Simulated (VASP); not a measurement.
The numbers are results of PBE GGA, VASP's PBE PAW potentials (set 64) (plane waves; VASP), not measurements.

VASP input:

INCAR:
```
SYSTEM  =  RhAl
PREC  =  Accurate; ENCUT  =  400; LREAL  =  .False.
LASPH  =  .True.; ICHARG  =  11
EDIFF  =  1E-7; NELM  =  100; ALGO  =  Normal
LMAXMIX  =  4
ISMEAR  =  0; SIGMA  =  0.05
GGA  =  PE
LWAVE  =  .False.; LCHARG  =  .False.; LORBIT  =  11
```

KPOINTS:
```
k-points along high-symmetry lines
10
Line-mode
Reciprocal
  0.000000   0.000000   0.000000 ! GAMMA
  0.500000  -0.000000   0.000000 ! M

  0.500000  -0.000000   0.000000 ! M
  0.333333   0.333333   0.000000 ! K

  0.333333   0.333333   0.000000 ! K
  0.000000   0.000000   0.000000 ! GAMMA

  0.000000   0.000000   0.000000 ! GAMMA
  0.000000   0.000000   0.500000 ! A

  0.000000   0.000000   0.500000 ! A
  0.500000  -0.000000   0.500000 ! L

  0.500000  -0.000000   0.500000 ! L
  0.333333   0.333333   0.500000 ! H

  0.333333   0.333333   0.500000 ! H
  0.000000   0.000000   0.500000 ! A

  0.500000  -0.000000   0.500000 ! L
  0.500000  -0.000000   0.000000 ! M

  0.333333   0.333333   0.500000 ! H
  0.333333   0.333333   0.000000 ! K
```

File POSCAR:
```
RhAl
1.0
  4.1947162779   0.0000000000   0.0000000000
 -2.0973581390   3.6327306257   0.0000000000
  0.0000000000   0.0000000000   4.8631594204
Rh Al
2 2
Cartesian
 -0.0000020974   2.4218216280   4.5590492003
  2.0973602363   1.2109089977   2.1274694901
 -0.0000020974   2.4218216280   2.1277950028
  2.0973602363   1.2109089977   4.5593747130
```

POTCAR, in this order: Rh_pv Al (PBE.64 set). Program: vasp_std. Read from the step before: CHGCAR.

What VASP printed:

File OUTCAR:
```
 ion  position               nearest neighbor table
   1  0.333  0.667  0.937-   4 2.42   4 2.42   4 2.42   3 2.43   3 2.43
   2  0.667  0.333  0.437-   3 2.42   3 2.42   3 2.42   4 2.43   4 2.43
   3  0.333  0.667  0.438-   2 2.42   2 2.42   2 2.42   1 2.43   1 2.43
   4  0.667  0.333  0.938-   1 2.42   1 2.42   1 2.42   2 2.43   2 2.43
  LATTYP: Found a hexagonal cell.
 ALAT       =     4.1947162779
 C/A-ratio  =     1.1593536006
 Subroutine PRICEL returns:
 Original cell was already a primitive cell.
 Subroutine GETGRP returns: Found 12 space group operations
The static configuration has the point symmetry C_3v.
 The point group associated with its full space group is C_6v.
The dynamic configuration has the point symmetry C_3v.
 Subroutine INISYM returns: Found 12 space group operations
   k-points           NKPTS =     90   k-points in BZ     NKDIM =     90   number of bands    NBANDS=     22
   number of dos      NEDOS =    301   number of ions     NIONS =      4
   total plane-waves  NPLWV =  25088
   dimension x,y,z NGX =    28 NGY =   28 NGZ =   32
   dimension x,y,z NGXF=    56 NGYF=   56 NGZF=   64
   ions per type =               2   2
   PREC   = accura    normal or accurate (medium, high low for compatibility)
   ISTART =      0    job   : 0-new  1-cont  2-samecut
   ICHARG =     11    charge: 1-file 2-atom 10-const
   ISPIN  =      1    spin polarized calculation?
...
```

**OSZICAR**
```
       N       E                     dE             d eps       ncg     rms          rms(c)
DAV:   1     0.245541433113E+03    0.24554E+03   -0.19413E+04  4744   0.132E+03
DAV:   2    -0.169330876672E+02   -0.26247E+03   -0.25588E+03  4506   0.373E+02
DAV:   3    -0.232759835823E+02   -0.63429E+01   -0.62288E+01  4678   0.604E+01
DAV:   4    -0.233525170831E+02   -0.76534E-01   -0.76501E-01  4484   0.692E+00
DAV:   5    -0.233539965180E+02   -0.14794E-02   -0.14793E-02  4708   0.901E-01
DAV:   6    -0.233540486180E+02   -0.52100E-04   -0.52100E-04  4982   0.158E-01
DAV:   7    -0.233540503868E+02   -0.17688E-05   -0.17687E-05  4822   0.239E-02
DAV:   8    -0.233540504638E+02   -0.77046E-07   -0.77089E-07  3768   0.442E-03
   1 F= -.23354050E+02 E0= -.23352570E+02  d E =-.296086E-02
```

OUTCAR:
```
 val. band max:        6.1857392995   @ k =   0.3519   0.2963   0.5000

 cond. band min:       6.2208804407   @ k =   0.3333   0.3333   0.1667



 k-point     1 :       0.0000    0.0000    0.0000
  band No.  band energies     occupation
      1     -39.4390      2.00000
      2     -39.3993      2.00000
      3     -39.2078      2.00000
      4     -39.2078      2.00000
      5     -39.1906      2.00000
      6     -39.1906      2.00000
      7      -1.5349      2.00000
      8       1.2875      2.00000
      9       3.7645      2.00000
     10       3.7645      2.00000
     11       3.7797      2.00000
     12       3.7797      2.00000
     13       3.9114      2.00000
     14       3.9114      2.00000
     15       4.3174      2.00000
     16       5.0137      2.00000
     17       5.3759      2.00000
     18       5.3759      2.00000
     19       8.6025      0.00000
     20      10.5157      0.00000
     21      10.5158      0.00000
     22      13.0594      0.00000

 k-point     2 :       0.0556    0.0000    0.0000
  band No.  band energies     occupation
      1     -39.4385      2.00000
      2     -39.3996      2.00000
      3     -39.2076      2.00000
      4     -39.2075      2.00000
      5     -39.1908      2.00000
      6     -39.1906      2.00000
      7      -1.5022      2.00000
      8       1.2963      2.00000
      9       3.7454      2.00000
     10       3.7649      2.00000
     11       3.7789      2.00000
     12       3.8022      2.00000
     13       3.8980      2.00000
     14       3.9005      2.00000
     15       4.3459      2.00000
     16       4.8477      2.00000
     17       5.3875      2.00000
     18       5.5849      2.00000
     19       8.5856      0.00000
     20      10.2352      0.00000
     21      10.3564      0.00000
     22      13.0054      0.00000

 k-point     3 :       0.1111    0.0000    0.0000
  band No.  band energies     occupation
      1     -39.4377      2.00000
      2     -39.4004      2.00000
...
```

The density is held fixed in this step, so its total energy and stress have no physical meaning. The cell is a metal: the printed "val. band max" and "cond. band min" are only the sampled levels nearest the Fermi level on either side, not the edges of a gap.

The structure was generated: RhAl was put into the wurtzite type (P6_3mc), which need not be its known phase. It was relaxed first, which changed the volume by -34 %. The relaxed cell has space group P6_3/mmc.
